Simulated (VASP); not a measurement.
# LaSb (F-43m) in VASP: further runs

LaSb is run at these levels: r2SCAN; tasks: single point.

Everything below comes from runs of VASP 6.6.1. Logs are shortened: lines on timing, memory, paths and dates and some standing lists are left out, and cuts for length are marked.

## 1. The cell of the first run

Symmetry: F-43m, No. 216, cubic system. Conventional cell: a = 7.290 Å, b = 7.290 Å, c = 7.290 Å, α = 90.00°, β = 90.00°, γ = 90.00°. La (site symmetry -43m) has 4 Sb at 3.16 Å within 4.2 Å. Sb (site symmetry -43m) has 4 La at 3.16 Å within 4.2 Å.

## 2. Single point, r2SCAN (48.42 Å³/atom)

The input, POSCAR:

```
LaSb
1.0
    0.0000000000      3.6448566799      3.6448566799
    3.6448566799      0.0000000000      3.6448566799
    3.6448566799      3.6448566799      0.0000000000
La Sb
1 1
Direct
    0.0000000000      0.0000000000      0.0000000000
    0.2500000000      0.2500000000      0.2500000000
```

The input, INCAR.step1:

```
  PREC = Accurate
  ENCUT = 550
  ISMEAR = 0
  SIGMA = 0.05
  LREAL = F
  LASPH = T
  NELM = 200
  NBANDS = 15
  GGA = PE
  ALGO = Normal
  EDIFF = 1E-5
  LWAVE = T
  LCHARG = F
  GGA_COMPAT = F
  LMAXMIX = 6
```

The input, INCAR.step2:

```
  PREC = Accurate
  ENCUT = 550
  EDIFF = 1E-6
  ISMEAR = 0
  SIGMA = 0.05
  LREAL = F
  LASPH = T
  NELM = 200
  ALGO = Normal
  ISIF = 2
  LWAVE = F
  LCHARG = F
  METAGGA = R2SCAN
  LMIXTAU = T
  NBANDS = 15
  ISTART = 1
  GGA_COMPAT = F
  LMAXMIX = 6
```

The input, KPOINTS:

```
Automatic mesh
0
Gamma
  6 6 6
```

Potentials or basis: VASP PAW PBE potentials, release 64 (La, Sb).

Started as:

```sh
> cat potpaw_PBE.64/La/POTCAR potpaw_PBE.64/Sb/POTCAR > POTCAR
> cp INCAR.step1 INCAR
> mpirun -np 1 vasp_std > vasp.out
> cp INCAR.step2 INCAR
> mpirun -np 1 vasp_std > vasp.out
```

OUTCAR:

```text
PREC = Accurate
   ENCUT = 550
   EDIFF = 1E-6
   ISMEAR = 0
   LREAL = F
   LASPH = T
   NELM = 200
   ISIF = 2
   METAGGA = R2SCAN
   ISTART = 1

 ion  position               nearest neighbor table
   1  0.000  0.000  0.000-   2 3.16   2 3.16   2 3.16   2 3.16
   2  0.250  0.250  0.250-   1 3.16   1 3.16   1 3.16   1 3.16

  LATTYP: Found a face centered cubic cell.
 ALAT       =     7.2897133598

  Lattice vectors:

 A1 = (   0.0000000000,   3.6448566799,   3.6448566799)
 A2 = (   3.6448566799,   0.0000000000,   3.6448566799)
 A3 = (   3.6448566799,   3.6448566799,   0.0000000000)

Analysis of symmetry for initial positions (statically):
=====================================================================
 Subroutine PRICEL returns:
 Original cell was already a primitive cell.

 Routine SETGRP: Setting up the symmetry group for a
 face centered cubic supercell.

 Subroutine GETGRP returns: Found 24 space group operations
 (whereof 24 operations were pure point group operations)
 out of a pool of 48 trial point group operations.

The static configuration has the point symmetry T_d .

Analysis of symmetry for dynamics (positions and initial velocities):
=====================================================================
 Subroutine PRICEL returns:
 Original cell was already a primitive cell.

 Routine SETGRP: Setting up the symmetry group for a
 face centered cubic supercell.

 Subroutine GETGRP returns: Found 24 space group operations
 (whereof 24 operations were pure point group operations)
 out of a pool of 48 trial point group operations.

The dynamic configuration has the point symmetry T_d .

 Subroutine INISYM returns: Found 24 space group operations
 (whereof 24 operations are pure point group operations),
 and found     1 'primitive' translations

----------------------------------------------------------------------------------------

                                     Primitive cell

  volume of cell :      96.8437

  direct lattice vectors                    reciprocal lattice vectors
     0.000000000  3.644856680  3.644856680    -0.137179605  0.137179605  0.137179605
     3.644856680  0.000000000  3.644856680     0.137179605 -0.137179605  0.137179605
     3.644856680  3.644856680  0.000000000     0.137179605  0.137179605 -0.137179605

  length of vectors
     5.154605750  5.154605750  5.154605750     0.237602046  0.237602046  0.237602046

  position of ions in fractional coordinates (direct lattice)
     0.000000000  0.000000000  0.000000000
     0.250000000  0.250000000  0.250000000

  ion indices of the primitive-cell ions
   primitive index   ion index
                 1           1
                 2           2

----------------------------------------------------------------------------------------

 KPOINTS: Automatic mesh

Automatic generation of k-mesh.
 Grid dimensions read from file:
 generate k-points for:    6    6    6

 Generating k-lattice:

  Cartesian coordinates                     Fractional coordinates (reciprocal lattice)
    -0.022863268  0.022863268  0.022863268     0.166666667  0.000000000  0.000000000
     0.022863268 -0.022863268  0.022863268     0.000000000  0.166666667  0.000000000
     0.022863268  0.022863268 -0.022863268     0.000000000  0.000000000  0.166666667

  Length of vectors
     0.039600341  0.039600341  0.039600341

  Shift w.r.t. Gamma in fractional coordinates (k-lattice)
     0.000000000  0.000000000  0.000000000

 Subroutine IBZKPT returns following result:
 ===========================================

 Found     16 irreducible k-points:

 Following reciprocal coordinates:
            Coordinates               Weight
  0.000000  0.000000  0.000000      1.000000
  0.166667  0.000000  0.000000      8.000000
  0.333333  0.000000  0.000000      8.000000
  0.500000  0.000000  0.000000      4.000000
  0.166667  0.166667  0.000000      6.000000
  0.333333  0.166667  0.000000     24.000000
[... 8 lines left out ...]
 -0.333333  0.333333  0.166667     24.000000
 -0.333333  0.500000  0.166667     12.000000
   k-points           NKPTS =     16   k-points in BZ     NKDIM =     16   number of bands    NBANDS=     15
   number of dos      NEDOS =    301   number of ions     NIONS =      2
   total plane-waves  NPLWV =  64000
   dimension x,y,z NGX =    40 NGY =   40 NGZ =   40
   dimension x,y,z NGXF=    80 NGYF=   80 NGZF=   80
   ions per type =               1   1
   NGX,Y,Z   is equivalent  to a cutoff of  12.90, 12.90, 12.90 a.u.
   NGXF,Y,Z  is equivalent  to a cutoff of  25.80, 25.80, 25.80 a.u.
 SYSTEM =  unknown system
   PREC   = accura    normal or accurate (medium, high low for compatibility)
   ISTART =      1    job   : 0-new  1-cont  2-samecut
   ICHARG =      0    charge: 1-file 2-atom 10-const
   ISPIN  =      1    spin polarized calculation?
   LNONCOLLINEAR =      F non collinear calculations
   LSORBIT =      F    spin-orbit coupling
   LASPH  =      T    aspherical Exc in radial PAW
[... 60 lines left out ...]
      2     -13.7203      2.00000
      3     -13.7203      2.00000
      4     -13.7203      2.00000
      5      -4.8971      2.00000
      6       2.1942      2.00000
      7       2.1942      2.00000
      8       2.1942      2.00000
      9       5.1668      0.00000
     10       5.7789      0.00000
     11       5.7789      0.00000
     12       5.7789      0.00000
     13       5.8747      0.00000
     14       5.8747      0.00000
     15       5.8747      0.00000

 k-point     2 :       0.1667    0.0000    0.0000
  band No.  band energies     occupation
      1     -30.5013      2.00000
      2     -13.7523      2.00000
      3     -13.7244      2.00000
      4     -13.7243      2.00000
      5      -4.7835      2.00000
      6       2.0099      2.00000
      7       2.2844      2.00000
      8       2.2844      2.00000
      9       5.4159      0.00000
     10       5.6844      0.00000
     11       5.6844      0.00000
     12       5.7674      0.00000
     13       5.8422      0.00000
     14       5.8422      0.00000
     15       5.8759      0.00000

 k-point     3 :       0.3333    0.0000    0.0000
  band No.  band energies     occupation
      1     -30.4989      2.00000
      2     -13.8149      2.00000
      3     -13.7325      2.00000
      4     -13.7325      2.00000
      5      -4.5593      2.00000
      6       1.8811      2.00000
      7       2.4495      2.00000
      8       2.4495      2.00000
      9       5.5684      0.00000
     10       5.6382      0.00000
     11       5.6382      0.00000
     12       5.7409      0.00000
     13       5.8430      0.00000
     14       5.8430      0.00000
     15       5.8783      0.00000

 k-point     4 :       0.5000    0.0000    0.0000
  band No.  band energies     occupation
      1     -30.4976      2.00000
      2     -13.8456      2.00000
      3     -13.7365      2.00000
      4     -13.7365      2.00000
      5      -4.4496      2.00000
      6       1.9283      2.00000
      7       2.5202      2.00000
      8       2.5202      2.00000
      9       5.5542      0.00000
     10       5.6732      0.00000
     11       5.6777      0.00000
     12       5.6777      0.00000
     13       5.8472      0.00000
     14       5.8472      0.00000
     15       5.8795      0.00000
[... 163 lines left out ...]
 k-point    14 :       0.5000    0.3333    0.1667
  band No.  band energies     occupation
      1     -30.4972      2.00000
      2     -13.8259      2.00000
      3     -13.7613      2.00000
      4     -13.7450      2.00000
      5      -4.4070      2.00000
      6       1.8214      2.00000
      7       2.4903      2.00000
      8       2.7878      2.00000
      9       5.0886      0.00000
     10       5.5882      0.00000
     11       5.7321      0.00000
     12       5.7695      0.00000
     13       5.8191      0.00000
     14       5.8619      0.00000
     15       5.9239      0.00000

 k-point    15 :      -0.3333    0.3333    0.1667
  band No.  band energies     occupation
      1     -30.4964      2.00000
      2     -13.8364      2.00000
      3     -13.7711      2.00000
      4     -13.7506      2.00000
      5      -4.3329      2.00000
      6       2.1225      2.00000
      7       2.2360      2.00000
      8       2.9240      2.00000
      9       4.8831      0.00000
     10       5.6074      0.00000
     11       5.7142      0.00000
     12       5.7636      0.00000
     13       5.8192      0.00000
     14       5.8602      0.00000
     15       5.9209      0.00000

 k-point    16 :      -0.3333    0.5000    0.1667
  band No.  band energies     occupation
      1     -30.4960      2.00000
      2     -13.8418      2.00000
      3     -13.7696      2.00000
      4     -13.7594      2.00000
      5      -4.2949      2.00000
      6       1.7956      2.00000
      7       2.6009      2.00000
      8       3.1176      2.00000
      9       4.6768      0.00000
     10       5.5980      0.00000
     11       5.7146      0.00000
     12       5.7678      0.00000
     13       5.8065      0.00000
     14       5.8710      0.00000
     15       5.9336      0.00000

------------------------ aborting loop because EDIFF is reached ----------------------------------------

  FORCE on cell =-STRESS in cart. coord.  units (eV):
  Direction    XX          YY          ZZ          XY          YZ          ZX
  --------------------------------------------------------------------------------------
  -------------------------------------------------------------------------------------
  Total       -0.1251617     -0.1251617     -0.1251617     -0.0000000     -0.0000000      0.0000000
  in kB       -2.0706685     -2.0706685     -2.0706685     -0.0000000     -0.0000000      0.0000000
  external PRESSURE =      -2.0706685 kB  Pullay stress =       0.0000000 kB

 VOLUME and BASIS-vectors are now :
 -----------------------------------------------------------------------------
  energy-cutoff  :      550.00
  volume of cell :       96.84
      direct lattice vectors                 reciprocal lattice vectors
     0.000000000  3.644856680  3.644856680    -0.137179605  0.137179605  0.137179605
     3.644856680  0.000000000  3.644856680     0.137179605 -0.137179605  0.137179605
     3.644856680  3.644856680  0.000000000     0.137179605  0.137179605 -0.137179605

 POSITION                                       TOTAL-FORCE (eV/Angst)
 -----------------------------------------------------------------------------------
      0.00000      0.00000      0.00000        -0.000000     -0.000000     -0.000000
      1.82243      1.82243      1.82243         0.000000      0.000000      0.000000
 -----------------------------------------------------------------------------------
    total drift:                                0.000000      0.000000      0.000000

  FREE ENERGIE OF THE ION-ELECTRON SYSTEM (eV)
  ---------------------------------------------------
  free  energy   TOTEN  =       -57.3796836869 eV

  energy  without entropy=      -57.3796836869  energy(sigma->0) =      -57.37968369
```

Run time: 1.8 min. Hardware: 1 thread of Intel Xeon 8259CL, shared host; peak memory 0.28 GiB.

Results:

* Free energy: -57.3797 eV
* Pressure: -0.2 GPa
* Band gap on the k mesh: 1.56 eV

Levels at points of the mesh, in eV from the valence-band top:
| k point | band 5 | band 6 | band 7 | band 8 | band 9 | band 10 | band 11 | band 12 |
| --- | --- | --- | --- | --- | --- | --- | --- | --- |
| (0.00, 0.00, 0.00) | -8.01 | -0.92 | -0.92 | -0.92 | 2.05 | 2.66 | 2.66 | 2.66 |
| (0.50, 0.00, 0.00) | -7.57 | -1.19 | -0.60 | -0.60 | 2.44 | 2.56 | 2.56 | 2.56 |
| (0.50, 0.50, 0.00) | -7.41 | -1.65 | -0.01 | -0.01 | 1.61 | 2.51 | 2.62 | 2.66 |

Caveat: the PAW data sets were made with another functional, which shifts forces and pressure a little; spin-orbit coupling is left out, which moves the levels of the heavy elements. A k mesh can miss the band edges.

## 3. Single point, r2SCAN (48.16 Å³/atom)

This run uses another cell than the first one, of 48.16 Å³/atom.

The input, POSCAR:

```
LaSb
1.0
    0.0000000000      3.6381605446      3.6381605446
    3.6381605446      0.0000000000      3.6381605446
    3.6381605446      3.6381605446      0.0000000000
La Sb
1 1
Direct
    0.0000000000      0.0000000000      0.0000000000
    0.2500000000      0.2500000000      0.2500000000
```

The input, INCAR.step1:

```
  ALGO = Normal
  EDIFF = 1E-5
  ENCUT = 550
  GGA = PE
  GGA_COMPAT = F
  ISMEAR = 0
  LASPH = T
  LCHARG = F
  LMAXMIX = 6
  LREAL = F
  LWAVE = T
  NBANDS = 15
  NELM = 200
  PREC = Accurate
  SIGMA = 0.05
```

The input, INCAR.step2:

```
  ALGO = Normal
  EDIFF = 1E-6
  ENCUT = 550
  GGA_COMPAT = F
  ISIF = 2
  ISMEAR = 0
  ISTART = 1
  LASPH = T
  LCHARG = F
  LMAXMIX = 6
  LMIXTAU = T
  LREAL = F
  LWAVE = F
  METAGGA = R2SCAN
  NBANDS = 15
  NELM = 200
  PREC = Accurate
  SIGMA = 0.05
```

The input, KPOINTS:

```
k-points
0
Gamma
  6 6 6
```

Potentials or basis: VASP PAW PBE potentials, release 64 (La, Sb).

Started as:

```sh
> cat potpaw_PBE.64/La/POTCAR potpaw_PBE.64/Sb/POTCAR > POTCAR
> cp INCAR.step1 INCAR
> mpirun -np 1 vasp_std > vasp.out
> cp INCAR.step2 INCAR
> mpirun -np 1 vasp_std > vasp.out
```

Run time: 1.7 min. Hardware: 1 thread of Intel Xeon 8259CL, shared host; peak memory 0.28 GiB.

It converged, with:

```
Free energy            : -57.3800 eV
Pressure               : 0.0 GPa
Band gap on the k mesh : 1.55 eV
```

Levels at points of the mesh, in eV from the valence-band top:
```csv
k point,band 5,band 6,band 7,band 8,band 9,band 10,band 11,band 12
"(0.00, 0.00, 0.00)",-8.03,-0.93,-0.93,-0.93,2.05,2.68,2.68,2.68
"(0.50, 0.00, 0.00)",-7.57,-1.20,-0.61,-0.61,2.45,2.57,2.57,2.57
"(0.50, 0.50, 0.00)",-7.42,-1.67,-0.01,-0.01,1.61,2.52,2.63,2.68
```

Caveat: the PAW data sets were made with another functional, which shifts forces and pressure a little; spin-orbit coupling is left out, which moves the levels of the heavy elements. A k mesh can miss the band edges.

## 4. Single point, r2SCAN (49.12 Å³/atom)

This run uses another cell than the first one, of 49.12 Å³/atom.

The input, POSCAR:

```
LaSb
1.0
    0.0000000000      3.6622550252      3.6622550252
    3.6622550252      0.0000000000      3.6622550252
    3.6622550252      3.6622550252      0.0000000000
La Sb
1 1
Direct
    0.0000000000      0.0000000000      0.0000000000
    0.2500000000      0.2500000000      0.2500000000
```

The input, INCAR.step1:

```
PREC = Accurate ; ENCUT = 550
ISMEAR = 0 ; SIGMA = 0.05
LREAL = False ; LASPH = True
NELM = 200 ; NBANDS = 15
GGA = PE ; ALGO = Normal
EDIFF = 1E-5 ; LWAVE = True
LCHARG = False ; GGA_COMPAT = False
LMAXMIX = 6
```

The input, INCAR.step2:

```
PREC = Accurate ; ENCUT = 550
EDIFF = 1E-6 ; ISMEAR = 0
SIGMA = 0.05 ; LREAL = False
LASPH = True ; NELM = 200
ALGO = Normal ; ISIF = 2
LWAVE = False ; LCHARG = False
METAGGA = R2SCAN ; LMIXTAU = True
NBANDS = 15 ; ISTART = 1
GGA_COMPAT = False ; LMAXMIX = 6
```

The input, KPOINTS:

```
regular mesh
0
Gamma
  6 6 6
```

Started as:

```sh
> cat potpaw_PBE.64/La/POTCAR potpaw_PBE.64/Sb/POTCAR > POTCAR
> cp INCAR.step1 INCAR
> mpirun -np 1 vasp_std > vasp.out
> cp INCAR.step2 INCAR
> mpirun -np 1 vasp_std > vasp.out
```

Run time: 2 min. Hardware: 1 thread of Intel Xeon 8259CL, shared host; peak memory 0.28 GiB.

It converged, with:

```yaml
Free_energy: -57.3759 eV
Pressure: -0.7 GPa
Band_gap_on_the_k_mesh: 1.57 eV
```

Levels at points of the mesh, in eV from the valence-band top:
```csv
k point,band 5,band 6,band 7,band 8,band 9,band 10,band 11,band 12
"(0.00, 0.00, 0.00)",-7.98,-0.90,-0.90,-0.90,2.03,2.62,2.62,2.62
"(0.50, 0.00, 0.00)",-7.55,-1.17,-0.58,-0.58,2.41,2.52,2.53,2.53
"(0.50, 0.50, 0.00)",-7.40,-1.62,-0.01,-0.01,1.62,2.48,2.58,2.62
```

Caveat: the PAW data sets were made with another functional, which shifts forces and pressure a little; spin-orbit coupling is left out, which moves the levels of the heavy elements. A k mesh can miss the band edges.

## 5. Single point, r2SCAN (50.08 Å³/atom)

This run uses another cell than the first one, of 50.08 Å³/atom.

The input, POSCAR:

```
LaSb
1.0
    0.0000000000      3.6860365684      3.6860365684
    3.6860365684      0.0000000000      3.6860365684
    3.6860365684      3.6860365684      0.0000000000
La Sb
1 1
Direct
    0.0000000000      0.0000000000      0.0000000000
    0.2500000000      0.2500000000      0.2500000000
```

The input, INCAR.step1:

```
SYSTEM = LaSb
ALGO = Normal
EDIFF = 1E-5
ENCUT = 550
GGA = PE
GGA_COMPAT = .False.
ISMEAR = 0
LASPH = .True.
LCHARG = .False.
LMAXMIX = 6
LREAL = .False.
LWAVE = .True.
NBANDS = 15
NELM = 200
PREC = Accurate
SIGMA = 0.05
```

The input, INCAR.step2:

```
SYSTEM = LaSb
ALGO = Normal
EDIFF = 1E-6
ENCUT = 550
GGA_COMPAT = .False.
ISIF = 2
ISMEAR = 0
ISTART = 1
LASPH = .True.
LCHARG = .False.
LMAXMIX = 6
LMIXTAU = .True.
LREAL = .False.
LWAVE = .False.
METAGGA = R2SCAN
NBANDS = 15
NELM = 200
PREC = Accurate
SIGMA = 0.05
```

The input, KPOINTS:

```
k-points
0
Gamma
  6 6 6
  0 0 0
```

Started as:

```sh
> cat potpaw_PBE.64/La/POTCAR potpaw_PBE.64/Sb/POTCAR > POTCAR
> cp INCAR.step1 INCAR
> mpirun -np 1 vasp_std > vasp.out
> cp INCAR.step2 INCAR
> mpirun -np 1 vasp_std > vasp.out
```

It took 97 s on 1 thread of Intel Xeon 8259CL, shared host; peak memory 0.28 GiB.

It converged, with:

* Free energy: -57.3641 eV
* Pressure: -1.3 GPa
* Band gap on the k mesh: 1.59 eV

Levels at points of the mesh, in eV from the valence-band top:
```
           k point  band 6  band 7  band 8  band 9  band 10  band 11
(0.00, 0.00, 0.00)   -0.86   -0.86   -0.86    2.01     2.57     2.57
(0.50, 0.00, 0.00)   -1.15   -0.55   -0.55    2.38     2.48     2.49
(0.50, 0.50, 0.00)   -1.57   -0.01   -0.01    1.64     2.44     2.53
```

Caveat: the PAW data sets were made with another functional, which shifts forces and pressure a little; spin-orbit coupling is left out, which moves the levels of the heavy elements.

## 6. The runs side by side

| cell | gap on the mesh (eV) | pressure (GPa) |
| --- | --- | --- |
| a = 5.155 Å, angles 60.0°, 2 atoms | 1.56 | -0.2 |
| a = 5.145 Å, angles 60.0°, 2 atoms | 1.55 | 0.0 |
| a = 5.179 Å, angles 60.0°, 2 atoms | 1.57 | -0.7 |
| a = 5.213 Å, angles 60.0°, 2 atoms | 1.59 | -1.3 |

Alike in all rows: task single point; level r2SCAN; potentials or basis VASP PAW PBE potentials, release 64 (La, Sb); no spin polarisation; k mesh 6 × 6 × 6; cutoff (eV) 550; smearing gaussian 0.05 eV.

Caveats: the PAW data sets were made with another functional, which shifts forces and pressure a little; spin-orbit coupling is left out, which moves the levels of the heavy elements.

Total energies depend on the potentials used, so only differences within one code and one set of settings carry meaning.
